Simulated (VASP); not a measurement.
Calculation: PBE GGA, VASP's PBE PAW potentials (set 64) (plane waves; VASP).

The input files of a VASP run:

File KPOINTS:
```
Automatic mesh
0
gamma
  3 3 3
```

INCAR:
```
ISPIN=2   # spin-polarised
LREAL=.FALSE.
LASPH=.TRUE.   # aspherical one-centre terms
LMAXMIX=4
LORBIT=11   # lm-projected
ALGO=Normal   # blocked Davidson
LCHARG=.FALSE.
LWAVE=.FALSE.
ISIF=2
SIGMA=0.05
GGA=PE   # PBE
ENCUT=300
SYSTEM=FeCo
PREC=Accurate
NELM=100   # most electronic steps
EDIFF=1E-6   # SCF stop (eV)
ISMEAR=0   # Gaussian
```

### POSCAR
```
FeCo
1
    2.7867920000     0.0000000000     0.0000000000
    0.0000000000     2.7867920000     0.0000000000
    0.0000000000     0.0000000000     2.7867920000
Fe Co
1 1
Direct
  0.0000000000   0.0000000000   0.0000000000
  0.5000000000   0.5000000000   0.5000000000
```

POTCAR, in this order: Fe Co (PBE.64 set). Program: vasp_std. The INCAR's line for the spin-polarised start is left out here.

The run wrote:

OSZICAR:
```
       N       E                     dE             d eps       ncg     rms          rms(c)
DAV:   1     0.464441927168E+02    0.46444E+02   -0.59936E+03   312   0.957E+02
DAV:   2    -0.154786030827E+02   -0.61923E+02   -0.55683E+02   256   0.184E+02
DAV:   3    -0.165921663791E+02   -0.11136E+01   -0.11107E+01   288   0.327E+01
DAV:   4    -0.166080278056E+02   -0.15861E-01   -0.15860E-01   368   0.316E+00
DAV:   5    -0.166081434906E+02   -0.11569E-03   -0.11569E-03   312   0.213E-01    0.169E+01
DAV:   6    -0.156661234316E+02    0.94202E+00   -0.76608E+00   256   0.544E+01    0.843E+00
DAV:   7    -0.158792270259E+02   -0.21310E+00   -0.18495E+00   320   0.297E+01    0.891E+00
DAV:   8    -0.156649628740E+02    0.21426E+00   -0.15908E+00   328   0.271E+01    0.447E+00
DAV:   9    -0.156255185880E+02    0.39444E-01   -0.17124E-01   376   0.838E+00    0.192E+00
DAV:  10    -0.156135848915E+02    0.11934E-01   -0.17228E-02   400   0.303E+00    0.358E-01
DAV:  11    -0.156134179359E+02    0.16696E-03   -0.11294E-03   344   0.730E-01    0.129E-01
DAV:  12    -0.156134054771E+02    0.12459E-04   -0.80170E-05   344   0.117E-01    0.398E-02
DAV:  13    -0.156134082239E+02   -0.27468E-05   -0.40910E-05   336   0.125E-01    0.278E-02
DAV:  14    -0.156134054988E+02    0.27251E-05   -0.12764E-05   264   0.761E-02    0.414E-03
DAV:  15    -0.156134057534E+02   -0.25456E-06   -0.55973E-07   128   0.939E-03
   1 F= -.15613406E+02 E0= -.15611299E+02  d E =-.421331E-02  mag=     4.4074
```

OUTCAR:
```
------------------------ aborting loop because EDIFF is reached ----------------------------------------
  FORCE on cell =-STRESS in cart. coord.  units (eV):
  Direction    XX          YY          ZZ          XY          YZ          ZX
  --------------------------------------------------------------------------------------
  Total        1.4738949      1.4738949      1.4738949      0.0000000     -0.0000000      0.0000000
  in kB      109.1097194    109.1097194    109.1097194      0.0000000     -0.0000000      0.0000000
  external PRESSURE =     109.1097194 kB  Pullay stress =       0.0000000 kB
  volume of cell :       21.64
      direct lattice vectors                 reciprocal lattice vectors
     2.786792000  0.000000000  0.000000000     0.358835536  0.000000000  0.000000000
     0.000000000  2.786792000  0.000000000     0.000000000  0.358835536  0.000000000
     0.000000000  0.000000000  2.786792000     0.000000000  0.000000000  0.358835536
  FREE ENERGIE OF THE ION-ELECTRON SYSTEM (eV)
  ---------------------------------------------------
  free  energy   TOTEN  =       -15.6134057534 eV

  energy  without entropy=      -15.6091924439  energy(sigma->0) =      -15.61129910

 total charge

# of ion       s       p       d       tot
------------------------------------------
    1        0.499   0.565   6.210   7.274
    2        0.509   0.540   7.302   8.351
--------------------------------------------------
tot          1.008   1.105  13.511  15.625

 magnetization (x)

# of ion       s       p       d       tot
------------------------------------------
    1       -0.003  -0.052   2.778   2.722
    2       -0.019  -0.055   1.764   1.689
--------------------------------------------------
tot         -0.022  -0.108   4.541   4.411
```
(Selected blocks of OUTCAR.)

**OUTCAR**
```
 val. band max:        8.4539287239   @ k =   0.3333   0.0000   0.0000

 cond. band min:       8.9696111280   @ k =   0.3333   0.3333   0.0000


 Fermi energy:         8.9337920580

 spin component 1

 k-point     1 :       0.0000    0.0000    0.0000
  band No.  band energies     occupation
      1      -0.5323      1.00000
      2       3.2110      1.00000
      3       3.2110      1.00000
      4       5.6941      1.00000
      5       5.6941      1.00000
      6       5.6941      1.00000
      7       6.9950      1.00000
      8       6.9950      1.00000
      9       8.1164      1.00000
     10       8.1164      1.00000
     11       8.1164      1.00000
     12      18.3822      0.00000
     13      18.3822      0.00000
     14      18.3822      0.00000
     15      24.2631      0.00000
     16      24.2631      0.00000

 k-point     2 :       0.3333    0.0000    0.0000
  band No.  band energies     occupation
      1       1.6280      1.00000
      2       3.8416      1.00000
      3       4.1354      1.00000
      4       5.7817      1.00000
      5       5.7817      1.00000
      6       6.0441      1.00000
      7       6.2776      1.00000
      8       6.8455      1.00000
      9       6.8455      1.00000
     10       7.3904      1.00000
     11       7.4968      1.00000
     12      11.1032      0.00000
     13      22.1229      0.00000
     14      22.1229      0.00000
     15      25.0431      0.00000
     16      27.1676      0.00000

 k-point     3 :       0.3333    0.3333    0.0000
  band No.  band energies     occupation
      1       2.7771      1.00000
      2       3.6386      1.00000
      3       4.8683      1.00000
      4       5.2623      1.00000
      5       5.3032      1.00000
      6       6.1048      1.00000
      7       6.6401      1.00000
      8       6.9611      1.00000
      9       7.1167      1.00000
     10       7.6198      1.00000
     11       8.3173      1.00000
...
```

At this cut-off the stress carries a Pulay error, which pulls relaxed volumes low.  The run has a spin-polarised start.

The structure comes from a computed database's FeCo entry; how it stands against other phases isn't given here. The cell was scaled from that entry's and not relaxed at this level. It is compressed against PBE's equilibrium, so a large positive pressure is expected. The k-mesh is coarse (spacing up to 0.75 per Å, 2π included), so the numbers may not be converged in it. FeCo is a metal: the space between the printed valence and conduction band edges comes from the few k-points and isn't a band gap. The run is one of a series of settings (KPOINTS 3×3×3 Γ-centred mesh against the base run), some of them coarse on purpose.
